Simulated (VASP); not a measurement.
# SrAs4Rh6 (P1) in VASP: single point with PBE

Aim: the single point of SrAs4Rh6 with PBE.

Program: VASP 6.6.1. These are calculated values, not measurements. Logs are shortened: lines on timing, memory, paths and dates and some standing lists are left out, and cuts for length are marked.

## 1. The crystal as given

The typed cell holds 11 atoms: a = 7.054 Å, b = 7.089 Å, c = 3.718 Å, α = 91.32°, β = 90.63°, γ = 119.76°.

The cell was built by a generator and needn't be a form met in nature.

## 2. Single point, PBE

Contents of INCAR:

```
PREC = Accurate ; ENCUT = 520
EDIFF = 1E-7 ; ISMEAR = -1
SIGMA = 0.1 ; LREAL = F
LASPH = T ; NELM = 100
ALGO = Fast ; ISIF = 2
LWAVE = F ; LCHARG = T
GGA = PE ; LELF = T
LVHAR = T ; NBANDS = 71
```

Contents of KPOINTS:

```
Automatic mesh
0
Gamma
  3 3 5
  0.5 0.5 0
```

Contents of POSCAR:

```
SrAs4Rh6
1.0
    7.0537540000      0.0042660000     -0.0386560000
   -3.5231820000      6.1508030000     -0.0809160000
   -0.0204850000     -0.0613420000      3.7175970000
Sr As Rh
1 4 6
Direct
    0.0036650000      0.0145420000      0.9724700000
    0.8509070000      0.2327910000      0.5255720000
    0.3156760000      0.1582280000      0.5018400000
    0.7960170000      0.6147300000      0.4813640000
    0.3236420000      0.6440130000      0.9252070000
    0.5242310000      0.4193010000      0.0288620000
    0.9358430000      0.4425350000      0.0382210000
    0.5598710000      0.1134010000      0.0031350000
    0.2230010000      0.7971770000      0.4560040000
    0.5440330000      0.7354280000      0.5458660000
    0.1794910000      0.4098120000      0.5014000000
```

Potentials or basis: VASP PAW PBE potentials, release 64 (Sr_sv, As, Rh_pv).

The run is started by

```console
> cat potpaw_PBE.64/Sr_sv/POTCAR potpaw_PBE.64/As/POTCAR potpaw_PBE.64/Rh_pv/POTCAR > POTCAR
> mpirun -np 1 vasp_std > vasp.out
```

OUTCAR:

```text
PREC = Accurate
   ENCUT = 520
   EDIFF = 1E-7
   ISMEAR = -1
   LREAL = F
   LASPH = T
   NELM = 100
   ISIF = 2
   GGA = PE

 ion  position               nearest neighbor table
   1  0.004  0.015  0.972-   3 2.62   3 2.71   2 2.84   4 3.02  11 3.05   2 3.06  11 3.08   4 3.15
                            10 3.21   9 3.23   9 3.28   7 3.30   6 3.35   8 3.53  10 3.60   8 3.63
   2  0.851  0.233  0.526-  11 2.02   7 2.26   7 2.27   8 2.55   8 2.61   1 2.84   1 3.06  10 3.09

   3  0.316  0.158  0.502-   9 2.31  11 2.41   6 2.49   6 2.55   1 2.62   8 2.65   8 2.66   1 2.71

   4  0.796  0.615  0.481-  10 2.34   6 2.37   7 2.51   9 2.63   6 2.71   7 2.83   1 3.02   1 3.15

   5  0.324  0.644  0.925-  10 1.98  11 2.11   9 2.36   7 2.42   9 2.51  11 2.63   6 2.63  10 2.65
                             8 2.89   1 3.88
   6  0.524  0.419  0.029-   8 2.30   4 2.37   3 2.49   3 2.55   5 2.63   4 2.71   7 2.83  10 2.85
                            10 2.87  11 2.99  11 3.08   1 3.35   1 3.90
   7  0.936  0.443  0.038-   2 2.26   2 2.27   5 2.42   4 2.51  11 2.51   8 2.52  11 2.73   9 2.74
                             6 2.83   4 2.83   9 3.22   1 3.30   1 3.85
   8  0.560  0.113  0.003-   6 2.30   7 2.52   2 2.55   2 2.61   3 2.65   3 2.66   5 2.89   9 2.91
                             9 3.03  10 3.09  10 3.35   1 3.53   1 3.63
   9  0.223  0.797  0.456-   3 2.31   5 2.36   5 2.51  10 2.53  11 2.62   4 2.63   7 2.74   8 2.91
                             8 3.03   7 3.22   1 3.23   1 3.28
  10  0.544  0.735  0.546-   5 1.98   4 2.34  11 2.46   9 2.53   5 2.65   6 2.85   6 2.87   2 3.09
                             8 3.09   1 3.21   8 3.35   1 3.60
  11  0.179  0.410  0.501-   2 2.02   5 2.11   3 2.41  10 2.46   7 2.51   9 2.62   5 2.63   7 2.73
                             6 2.99   1 3.05   6 3.08   1 3.08

  LATTYP: Found a triclinic cell.
 ALAT       =     7.0967676096
 B/A-ratio  =     1.7904309797
 C/A-ratio  =     0.9988837596
 COS(alpha) =     0.0000134255
 COS(beta)  =     0.5054762464
 COS(gamma) =     0.8251248759

  Lattice vectors:

 A1 = (  -3.5305720000,  -6.1550690000,   0.1195720000)
 A2 = ( -10.5638410000,  -6.0979930000,  -3.5593690000)
 A3 = (   3.5231820000,  -6.1508030000,   0.0809160000)

Analysis of symmetry for initial positions (statically):
=====================================================================
 Subroutine PRICEL returns:
 Original cell was already a primitive cell.

 Routine SETGRP: Setting up the symmetry group for a
 triclinic supercell.

 Subroutine GETGRP returns: Found  1 space group operations
 (whereof  1 operations were pure point group operations)
 out of a pool of  2 trial point group operations.

The static configuration has the point symmetry C_1 .

Analysis of symmetry for dynamics (positions and initial velocities):
=====================================================================
 Subroutine PRICEL returns:
 Original cell was already a primitive cell.

 Routine SETGRP: Setting up the symmetry group for a
 triclinic supercell.

 Subroutine GETGRP returns: Found  1 space group operations
 (whereof  1 operations were pure point group operations)
 out of a pool of  2 trial point group operations.

The dynamic configuration has the point symmetry C_1 .

 Subroutine INISYM returns: Found  1 space group operations
 (whereof  1 operations are pure point group operations),
 and found     1 'primitive' translations

----------------------------------------------------------------------------------------

                                     Primitive cell

  volume of cell :     161.3002

  direct lattice vectors                    reciprocal lattice vectors
     7.053754000  0.004266000 -0.038656000     0.141730991  0.081211461  0.002121003
    -3.523182000  6.150803000 -0.080916000    -0.000083621  0.162567782  0.002681980
    -0.020485000 -0.061342000  3.717597000     0.001471915  0.004382843  0.269071393

  length of vectors
     7.053861211  7.088845911  3.718159482     0.163363012  0.162589926  0.269111112

  position of ions in fractional coordinates (direct lattice)
     0.003665000  0.014542000  0.972470000
     0.850907000  0.232791000  0.525572000
     0.315676000  0.158228000  0.501840000
     0.796017000  0.614730000  0.481364000
     0.323642000  0.644013000  0.925207000
[... 28 lines left out ...]

 Generating k-lattice:

  Cartesian coordinates                     Fractional coordinates (reciprocal lattice)
     0.047243664  0.027070487  0.000707001     0.333333333 -0.000000000 -0.000000000
    -0.000027874  0.054189261  0.000893993    -0.000000000  0.333333333  0.000000000
     0.000294383  0.000876569  0.053814279    -0.000000000  0.000000000  0.200000000

  Length of vectors
     0.054454337  0.054196642  0.053822222

  Shift w.r.t. Gamma in fractional coordinates (k-lattice)
     0.500000000  0.500000000  0.000000000

 Subroutine IBZKPT returns following result:
 ===========================================

 Found     23 irreducible k-points:

 Following reciprocal coordinates:
            Coordinates               Weight
  0.166667  0.166667  0.000000      2.000000
  0.500000  0.166667  0.000000      2.000000
 -0.166667  0.166667  0.000000      2.000000
  0.166667  0.500000  0.000000      2.000000
  0.500000  0.500000  0.000000      1.000000
  0.166667  0.166667  0.200000      2.000000
[... 15 lines left out ...]
  0.500000 -0.166667  0.400000      2.000000
 -0.166667 -0.166667  0.400000      2.000000
   k-points           NKPTS =     23   k-points in BZ     NKDIM =     23   number of bands    NBANDS=     71
   number of dos      NEDOS =    301   number of ions     NIONS =     11
   total plane-waves  NPLWV =  81648
   dimension x,y,z NGX =    54 NGY =   54 NGZ =   28
   dimension x,y,z NGXF=   108 NGYF=  108 NGZF=   56
   ions per type =               1   4   6
   NGX,Y,Z   is equivalent  to a cutoff of  12.73, 12.66, 12.52 a.u.
   NGXF,Y,Z  is equivalent  to a cutoff of  25.45, 25.33, 25.04 a.u.
 SYSTEM =  unknown system
   PREC   = accura    normal or accurate (medium, high low for compatibility)
   ISTART =      0    job   : 0-new  1-cont  2-samecut
   ICHARG =      2    charge: 1-file 2-atom 10-const
   ISPIN  =      1    spin polarized calculation?
   LNONCOLLINEAR =      F non collinear calculations
   LSORBIT =      F    spin-orbit coupling
   LASPH  =      T    aspherical Exc in radial PAW
   ENCUT  =  520.0 eV  38.22 Ry    6.18 a.u.  13.12 13.18  6.91*2*pi/ulx,y,z
   NELM   =    100;   NELMIN=  2; NELMDL= -5     # of ELM steps
   EDIFF  = 0.1E-06   stopping-criterion for ELM
   LREAL  =      F    real-space projection
   EDIFFG = 0.1E-05   stopping-criterion for IOM
   NSW    =      0    number of steps for IOM
   IBRION =     -1    ionic relax: 0-MD 1-quasi-New 2-CG
   NFREE  =      0    steps in history (QN), initial steepest desc. (CG)
   ISIF   =      2    stress and relaxation
   ISYM   =      2    0-nonsym 1-usesym 2-fastsym
   POTIM  = 0.5000    time-step for ionic-motion
   TEBEG  =    0.0;   TEEND  =   0.0 temperature during run
   PSTRESS=    0.0 pullay stress
   NELECT =     120.0000    total number of electrons
   NUPDOWN=      -1.0000    fix difference up-down
   EMIN   =  10.00;   EMAX   =-10.00  energy-range for DOS
   EFERMI =   0.00;   METHOD = LEGACY
   ISMEAR =    -1;   SIGMA  =   0.10  broadening in eV -4-tet -1-fermi 0-gaus
   EFERMI_NEDOS =   21; number of points for ismear=-14 and -15
   IALGO  =     68    algorithm
   IMIX   =      4    mixing-type and parameters
     AMIX     =   0.40;   BMIX     =  1.00
     AMIX_MAG =   1.60;   BMIX_MAG =  1.00
  volume/ion in A,a.u.               =      14.66        98.96
  Fermi-wavevector in a.u.,A,eV,Ry     =   1.483395  2.803211 29.939099  2.200462
  Thomas-Fermi vector in A             =   2.597062
   LORBIT       =      0    0 simple, 1 ext, 2 COOP (PROOUT), +10 PAW based schemes
   GGA     = PE    functional components
   LHFCALC =     F    Hartree Fock is set to
   AEXX    =    0.0000 exact exchange contribution
   IVDW    =     0    specifies the selected vdW correction
   LEPSILON=     F    determine dielectric tensor
   LRPA    =     F    only Hartree local field effects (RPA)
 non-spin polarized calculation
 RMM-DIIS sequential band-by-band and
  energy-cutoff  :      520.00
  volume of cell :      161.30
 maximum number of plane-waves:      4369
 NGX is ok and might be reduce to    54
   NGX = 27   NGY = 27   NGZ = 13

 number of electron     120.0000004 magnetization

 Free energy of the ion-electron system (eV)
  ---------------------------------------------------
  ext. energy  EPLUGINS =         0.00000000
  ---------------------------------------------------
  free energy    TOTEN  =       -60.75158997 eV

  energy without entropy =      -60.54405553  energy(sigma->0) =      -60.64782275

 E-fermi :  10.5042     XC(G=0): -12.7158

 val. band max:       10.4923304858   @ k =   0.1667   0.5000   0.2000
 cond. band min:      10.5092051593   @ k =   0.5000   0.5000   0.4000
 fundamental gap:      0.0168746735
 Fermi energy:        10.5041871634

 k-point     1 :       0.1667    0.1667    0.0000
  band No.  band energies     occupation
      1     -37.3468      2.00000
      2     -36.9083      2.00000
      3     -36.7957      2.00000
      4     -36.6468      2.00000
      5     -36.6020      2.00000
      6     -36.5327      2.00000
[... 1691 lines left out ...]
     70      14.6654      0.00000
     71      15.5202      0.00000

------------------------ aborting loop because EDIFF is reached ----------------------------------------

  FORCE on cell =-STRESS in cart. coord.  units (eV):
  Direction    XX          YY          ZZ          XY          YZ          ZX
  --------------------------------------------------------------------------------------
  -------------------------------------------------------------------------------------
  Total       53.1817173     50.2218700     46.4440237      8.4413598      1.9809338     -4.3764899
  in kB      528.2480680    498.8482345    461.3233093     83.8470857     19.6763946    -43.4711864
  external PRESSURE =     496.1398706 kB  Pullay stress =       0.0000000 kB

 VOLUME and BASIS-vectors are now :
 -----------------------------------------------------------------------------
  energy-cutoff  :      520.00
  volume of cell :      161.30
      direct lattice vectors                 reciprocal lattice vectors
     7.053754000  0.004266000 -0.038656000     0.141730991  0.081211461  0.002121003
    -3.523182000  6.150803000 -0.080916000    -0.000083621  0.162567782  0.002681980
    -0.020485000 -0.061342000  3.717597000     0.001471915  0.004382843  0.269071393

 POSITION                                       TOTAL-FORCE (eV/Angst)
 -----------------------------------------------------------------------------------
     -0.04530      0.02981      3.61393        -1.823225     -2.460225      1.106268
      5.17116      1.40324      1.90214        -8.643643     -7.864829     -0.052444
      1.65895      0.94379      1.84063         3.776389      2.068200     -0.293388
      3.43924      3.75495      1.70901         1.406762     -0.039323      1.102497
     -0.00504      3.90582      3.37493        -3.969913      1.898057     12.250965
      2.21993      2.57950      0.05310        -3.156379      4.020590     -0.693660
      5.04129      2.72359      0.07011        -1.986756      4.268578     -1.573024
      3.54960      0.69970     -0.01916         1.964247     -6.944831     -0.556926
     -1.24495      4.87626      1.62211        -3.046361      0.837022     -0.742613
      1.23525      4.49231      1.94877         8.388673      6.671441     -6.936698
     -0.18803      2.49068      1.82390         7.090206     -2.454679     -3.610976
 -----------------------------------------------------------------------------------
    total drift:                                0.000525     -0.000049      0.000342

  FREE ENERGIE OF THE ION-ELECTRON SYSTEM (eV)
  ---------------------------------------------------
  free  energy   TOTEN  =       -60.7515899664 eV

  energy  without entropy=      -60.5440555279  energy(sigma->0) =      -60.64782275
```

It took 9.7 min on 1 thread of Intel Xeon Platinum 8259CL at 2.50GHz (Skylake/Cascade Lake), shared host; peak memory 0.4 GiB.

Results:

* Free energy: -60.7516 eV
* Pressure: 49.6 GPa
* Largest force: 13.017 eV/Å
* Band gap on the k mesh: none (metal or under the smearing width)

Forces in eV/Å, atoms in the order of the input:
```
Sr  -1.823 -2.460  1.106
As  -8.644 -7.865 -0.052
As   3.776  2.068 -0.293
As   1.407 -0.039  1.102
As  -3.970  1.898 12.251
Rh  -3.156  4.021 -0.694
Rh  -1.987  4.269 -1.573
Rh   1.964 -6.945 -0.557
Rh  -3.046  0.837 -0.743
Rh   8.389  6.671 -6.937
Rh   7.090 -2.455 -3.611
```

Caveat: the pressure on the cell as given is tens of GPa; forces of over 1 eV/Å show positions far from the minimum, so gaps and moduli don't describe the material at rest.
